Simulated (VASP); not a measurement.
# NbSiO4 (P2/c) in VASP: relaxation of cell and atoms with PBE

Aim: the relaxation of cell and atoms of NbSiO4 with PBE.

Program: VASP 6.6.1. These are calculated values, not measurements. Logs are shortened: lines on timing, memory, paths and dates and some standing lists are left out, and cuts for length are marked.

## (1) The structure

The structure is monoclinic, space group P2/c (No. 13). Conventional cell: a = 4.540 Å, b = 5.394 Å, c = 4.795 Å, α = 90.00°, β = 90.17°, γ = 90.00°. Nb (site symmetry 2) is surrounded by 6 O at 2.06 to 2.08 Å. Si (site symmetry 2) has 6 O at 1.77 to 1.84 Å as nearest neighbours. Around O (site symmetry 1) lie 1 Si at 1.77 Å. Around O (site symmetry 1) lie 2 Si at 1.81 to 1.84 Å and 1 Nb at 2.06 Å.

The cell was built by a generator and needn't be a form met in nature.

## (2) Relaxation of cell and atoms, PBE

File INCAR:

```
SYSTEM = NbSiO4
PREC = Accurate ; ENCUT = 520
EDIFF = 1E-6 ; ISMEAR = 0
SIGMA = 0.1 ; LREAL = .False.
LASPH = .True. ; NELM = 120
ALGO = Normal ; ISIF = 3
LWAVE = .False. ; LCHARG = .False.
GGA = PE ; IBRION = 2
NSW = 90 ; EDIFFG = -0.01
KPAR = 4
```

File KPOINTS:

```
regular mesh
0
Gamma
  8 6 6
  0 0 0
```

File POSCAR:

```
NbSiO4
1.0
    4.5400186100      0.0000000000      0.0000000000
    0.0000000000      5.3940000000      0.0000000000
   -0.0142697700      0.0000000000      4.7950605200
Nb Si O
2 2 8
Direct
    0.5000000000      0.3550241000      0.7500000000
    0.5000000000      0.6449759000      0.2500000000
    0.0000000000      0.1334816500      0.2500000000
    0.0000000000      0.8665183500      0.7500000000
    0.7557451000      0.3565072300      0.1100991300
    0.2442549000      0.3565072300      0.3899008700
    0.2088241200      0.1116054900      0.9307685700
    0.7911758800      0.1116054900      0.5692314300
    0.2442549000      0.6434927700      0.8899008700
    0.7557451000      0.6434927700      0.6100991300
    0.7911758800      0.8883945100      0.0692314300
    0.2088241200      0.8883945100      0.4307685700
```

Potentials or basis: VASP PAW PBE potentials, release 64 (Nb_sv, Si, O).

Launch:

```console
$ cat potpaw_PBE.64/Nb_sv/POTCAR potpaw_PBE.64/Si/POTCAR potpaw_PBE.64/O/POTCAR > POTCAR
$ mpirun -np 4 vasp_std > vasp.out
```

OUTCAR:

```text
SYSTEM = NbSiO4
   PREC = Accurate
   ENCUT = 520
   EDIFF = 1E-6
   ISMEAR = 0
   LREAL = .False.
   LASPH = .True.
   NELM = 120
   ISIF = 3
   GGA = PE
   IBRION = 2
   NSW = 90
   EDIFFG = -0.01

 ion  position               nearest neighbor table
   1  0.500  0.355  0.750-   9 2.06  10 2.06   7 2.06   8 2.06   5 2.08   6 2.08   2 2.86   2 2.86

   2  0.500  0.645  0.250-   5 2.06   6 2.06  11 2.06  12 2.06   9 2.08  10 2.08   1 2.86   1 2.86

   3  0.000  0.133  0.250-   5 1.77   6 1.77   7 1.81   8 1.81  11 1.84  12 1.84   4 2.80   4 2.80

   4  0.000  0.867  0.750-   9 1.77  10 1.77  11 1.81  12 1.81   7 1.84   8 1.84   3 2.80   3 2.80

   5  0.756  0.357  0.110-   3 1.77   2 2.06   1 2.08
   6  0.244  0.357  0.390-   3 1.77   2 2.06   1 2.08
   7  0.209  0.112  0.931-   3 1.81   4 1.84   1 2.06
   8  0.791  0.112  0.569-   3 1.81   4 1.84   1 2.06
   9  0.244  0.643  0.890-   4 1.77   1 2.06   2 2.08
  10  0.756  0.643  0.610-   4 1.77   1 2.06   2 2.08
  11  0.791  0.888  0.069-   4 1.81   3 1.84   2 2.06
  12  0.209  0.888  0.431-   4 1.81   3 1.84   2 2.06

  LATTYP: Found a simple monoclinic cell.
 ALAT       =     4.5400186100
 B/A-ratio  =     1.1881008567
 C/A-ratio  =     1.0561810787
 COS(beta)  =    -0.0029759180

  Lattice vectors:

 A1 = (   4.5400186100,   0.0000000000,   0.0000000000)
 A2 = (   0.0000000000,   5.3940000000,   0.0000000000)
 A3 = (  -0.0142697700,   0.0000000000,   4.7950605200)

Analysis of symmetry for initial positions (statically):
=====================================================================
 Subroutine PRICEL returns:
 Original cell was already a primitive cell.

 Routine SETGRP: Setting up the symmetry group for a
 simple monoclinic supercell.

 Subroutine GETGRP returns: Found  4 space group operations
 (whereof  2 operations were pure point group operations)
 out of a pool of  4 trial point group operations.

The static configuration has the point symmetry S_2 .
 The point group associated with its full space group is C_2h.

Analysis of symmetry for dynamics (positions and initial velocities):
=====================================================================
 Subroutine PRICEL returns:
 Original cell was already a primitive cell.

 Routine SETGRP: Setting up the symmetry group for a
 simple monoclinic supercell.

 Subroutine GETGRP returns: Found  4 space group operations
 (whereof  2 operations were pure point group operations)
[... 131 lines left out ...]
   POTIM  = 0.5000    time-step for ionic-motion
   TEBEG  =    0.0;   TEEND  =   0.0 temperature during run
   PSTRESS=    0.0 pullay stress
   NELECT =      82.0000    total number of electrons
   NUPDOWN=      -1.0000    fix difference up-down
   EMIN   =  10.00;   EMAX   =-10.00  energy-range for DOS
   EFERMI =   0.00;   METHOD = LEGACY
   ISMEAR =     0;   SIGMA  =   0.10  broadening in eV -4-tet -1-fermi 0-gaus
   EFERMI_NEDOS =   21; number of points for ismear=-14 and -15
   IALGO  =     38    algorithm
   IMIX   =      4    mixing-type and parameters
     AMIX     =   0.40;   BMIX     =  1.00
     AMIX_MAG =   1.60;   BMIX_MAG =  1.00
  volume/ion in A,a.u.               =       9.79        66.04
  Fermi-wavevector in a.u.,A,eV,Ry     =   1.452419  2.744674 28.701771  2.109521
  Thomas-Fermi vector in A             =   2.569803
   LORBIT       =      0    0 simple, 1 ext, 2 COOP (PROOUT), +10 PAW based schemes
   GGA     = PE    functional components
   LHFCALC =     F    Hartree Fock is set to
   AEXX    =    0.0000 exact exchange contribution
   IVDW    =     0    specifies the selected vdW correction
   LEPSILON=     F    determine dielectric tensor
   LRPA    =     F    only Hartree local field effects (RPA)
 conjugate gradient relaxation of ions
 non-spin polarized calculation
 Gauss-broadening in eV      SIGMA  =   0.10
  energy-cutoff  :      520.00
  volume of cell :      117.43
 maximum number of plane-waves:      3184
 NGX is ok and might be reduce to    36
   NGX = 17   NGY = 21   NGZ = 17

--------------------------------------- Ionic step        1  -------------------------------------------

 number of electron      81.9999976 magnetization

 Free energy of the ion-electron system (eV)
  ---------------------------------------------------
  ext. energy  EPLUGINS =         0.00000000
  ---------------------------------------------------
  free energy    TOTEN  =      -101.25186968 eV

  energy without entropy =     -101.23019445  energy(sigma->0) =     -101.24103206

------------------------ aborting loop because EDIFF is reached ----------------------------------------

  FORCE on cell =-STRESS in cart. coord.  units (eV):
  Direction    XX          YY          ZZ          XY          YZ          ZX
  --------------------------------------------------------------------------------------
  -------------------------------------------------------------------------------------
  Total        0.0643912      0.2126224     -0.1268660      0.0000000      0.0000000      0.3038893
  in kB        0.8785656      2.9010609     -1.7309843      0.0000000      0.0000000      4.1463250
  external PRESSURE =       0.6828807 kB  Pullay stress =       0.0000000 kB
[... 217 lines left out ...]
--------------------------------------- Ionic step        6  -------------------------------------------

 number of electron      81.9999978 magnetization

 Free energy of the ion-electron system (eV)
  ---------------------------------------------------
  ext. energy  EPLUGINS =         0.00000000
  ---------------------------------------------------
  free energy    TOTEN  =      -101.25295981 eV

  energy without entropy =     -101.23130204  energy(sigma->0) =     -101.24213093

 E-fermi :   8.4812     XC(G=0): -11.7751

 val. band max:        8.4797321187   @ k =   0.2500   0.1667   0.1667
 cond. band min:       8.4817158751   @ k =  -0.1250   0.5000   0.1667
 fundamental gap:      0.0019837564
 Fermi energy:         8.4812374299

 k-point     1 :       0.0000    0.0000    0.0000
  band No.  band energies     occupation
      1     -47.9837      2.00000
      2     -47.8710      2.00000
      3     -24.4607      2.00000
      4     -24.2200      2.00000
      5     -24.1840      2.00000
      6     -24.0033      2.00000
[... 1237 lines left out ...]
     48      13.0662      0.00000
     49      13.7452      0.00000

 [... further k-points ...]

------------------------ aborting loop because EDIFF is reached ----------------------------------------

  FORCE on cell =-STRESS in cart. coord.  units (eV):
  Direction    XX          YY          ZZ          XY          YZ          ZX
  --------------------------------------------------------------------------------------
  -------------------------------------------------------------------------------------
  Total       -0.0950623     -0.0937653     -0.0238046      0.0000000      0.0000000      0.0163966
  in kB       -1.2963216     -1.2786350     -0.3246132      0.0000000      0.0000000      0.2235936
  external PRESSURE =      -0.9665232 kB  Pullay stress =       0.0000000 kB
[... 27 lines left out ...]
  FREE ENERGIE OF THE ION-ELECTRON SYSTEM (eV)
  ---------------------------------------------------
  free  energy   TOTEN  =      -101.2529598079 eV

  energy  without entropy=     -101.2313020433  energy(sigma->0) =     -101.24213093

 reached required accuracy - stopping structural energy minimisation
```

CONTCAR:

```text
NbSiO4
   1.00000000000000
     4.5413624877060306    0.0000000000000000    0.0074517313789033
     0.0000000000000000    5.4040601823627021    0.0000000000000000
    -0.0063987918831195    0.0000000000000000    4.7873894335918097
  Nb              Si              O
     2     2     8
Direct
     0.5000000000000000    0.3549016989647384    0.7500000000000000
     0.5000000000000000    0.6450983010352614    0.2500000000000000
     1.0000000000000000    0.1337349990122435    0.2500000000000000
     1.0000000000000000    0.8662650009877565    0.7500000000000000
     0.7557080086018249    0.3559580518653835    0.1102794337815112
     0.2442919913981752    0.3559580518653835    0.3897205662184888
     0.2088615031209535    0.1115191121382820    0.9301128592368166
     0.7911384968790465    0.1115191121382820    0.5698871407631834
     0.2442919913981752    0.6440419481346163    0.8897205662184888
     0.7557080086018249    0.6440419481346163    0.6102794337815112
     0.7911384968790465    0.8884808878617180    0.0698871407631833
     0.2088615031209535    0.8884808878617180    0.4301128592368167

  0.00000000E+00  0.00000000E+00  0.00000000E+00
  0.00000000E+00  0.00000000E+00  0.00000000E+00
  0.00000000E+00  0.00000000E+00  0.00000000E+00
  0.00000000E+00  0.00000000E+00  0.00000000E+00
  0.00000000E+00  0.00000000E+00  0.00000000E+00
  0.00000000E+00  0.00000000E+00  0.00000000E+00
  0.00000000E+00  0.00000000E+00  0.00000000E+00
  0.00000000E+00  0.00000000E+00  0.00000000E+00
  0.00000000E+00  0.00000000E+00  0.00000000E+00
  0.00000000E+00  0.00000000E+00  0.00000000E+00
  0.00000000E+00  0.00000000E+00  0.00000000E+00
  0.00000000E+00  0.00000000E+00  0.00000000E+00
```

Run time: 4.9 min. Hardware: 4 MPI ranks of AMD EPYC 9R45 (Zen 5), shared host; peak memory 0.52 GiB.

What came out:

- Free energy: -101.2530 eV
- Relaxed volume: 9.79 Å³/atom
- Relaxed cell: a = 4.541 Å, b = 5.404 Å, c = 4.787 Å, α = 90.00°, β = 89.98°, γ = 90.00°
- Space group after relaxing (to 0.05 Å): P2/c (No. 13)
- Energy gained by relaxing: 0.1 meV/atom
- Ionic steps: 6
- Pressure after relaxing: -0.1 GPa
- Largest force after relaxing: 0.009 eV/Å
- Band gap on the k mesh: none (metal or under the smearing width)

Forces on the atoms (eV/Å):
```
Nb   0.000  0.003  0.000
Nb   0.000 -0.003  0.000
Si   0.000 -0.001  0.000
Si   0.000  0.001  0.000
O    0.005 -0.004  0.002
O   -0.005 -0.004 -0.002
O   -0.009 -0.001  0.000
O    0.009 -0.001  0.000
O   -0.005  0.004 -0.002
O    0.005  0.004  0.002
O    0.009  0.001  0.000
O   -0.009  0.001  0.000
```

Stress tensor (GPa, compression positive):
```
-0.13  0.00  0.02
 0.00 -0.13  0.00
 0.02  0.00 -0.03
```

The path:
```
step  energy change (eV)  largest force (eV/Å)  pressure (GPa)  volume (Å³)
   1              0.0000                0.0457            0.07       117.43
   2             -0.0007                0.0295           -0.13       117.50
   3             -0.0007                0.0281           -0.12       117.49
   4             -0.0010                0.0191            0.12       117.40
   5             -0.0010                0.0186            0.12       117.39
   6             -0.0011                0.0088           -0.10       117.49
```

Final structure:
```cif
data_structure
_symmetry_space_group_name_H-M 'P 1'
_symmetry_Int_Tables_number 1
_cell_length_a 4.5414
_cell_length_b 5.4041
_cell_length_c 4.7874
_cell_angle_alpha 90.000
_cell_angle_beta 89.983
_cell_angle_gamma 90.000
_cell_volume 117.49
loop_
_atom_site_label
_atom_site_type_symbol
_atom_site_fract_x
_atom_site_fract_y
_atom_site_fract_z
_atom_site_occupancy
Nb1 Nb 0.50000 0.35490 0.75000 1
Nb2 Nb 0.50000 0.64510 0.25000 1
Si1 Si 0.00000 0.13373 0.25000 1
Si2 Si 0.00000 0.86626 0.75000 1
O1 O 0.75571 0.35596 0.11028 1
O2 O 0.24429 0.35596 0.38972 1
O3 O 0.20886 0.11152 0.93011 1
O4 O 0.79114 0.11152 0.56989 1
O5 O 0.24429 0.64404 0.88972 1
O6 O 0.75571 0.64404 0.61028 1
O7 O 0.79114 0.88848 0.06989 1
O8 O 0.20886 0.88848 0.43011 1
```

Levels at points of the mesh, in eV from the Fermi level:
```
           k point  band 39  band 40  band 41  band 42  band 43  band 44
(0.00, 0.00, 0.00)    -2.53    -2.19     0.50     0.60     0.72     1.91
(0.50, 0.00, 0.00)    -2.66    -2.63     0.14     0.71     0.75     2.06
(0.00, 0.50, 0.00)    -2.88    -2.36     0.17     0.46     1.57     1.59
(0.50, 0.50, 0.00)    -2.94    -2.88    -0.08     0.93     0.97     2.16
(0.00, 0.00, 0.50)    -2.78    -2.78    -0.41    -0.41     1.30     1.30
(0.50, 0.00, 0.50)    -2.72    -2.72    -0.41    -0.41     1.40     1.40
(0.00, 0.50, 0.50)    -2.82    -2.82    -0.04    -0.04     1.60     1.60
(0.50, 0.50, 0.50)    -2.98    -2.98    -0.29    -0.29     1.57     1.57
```
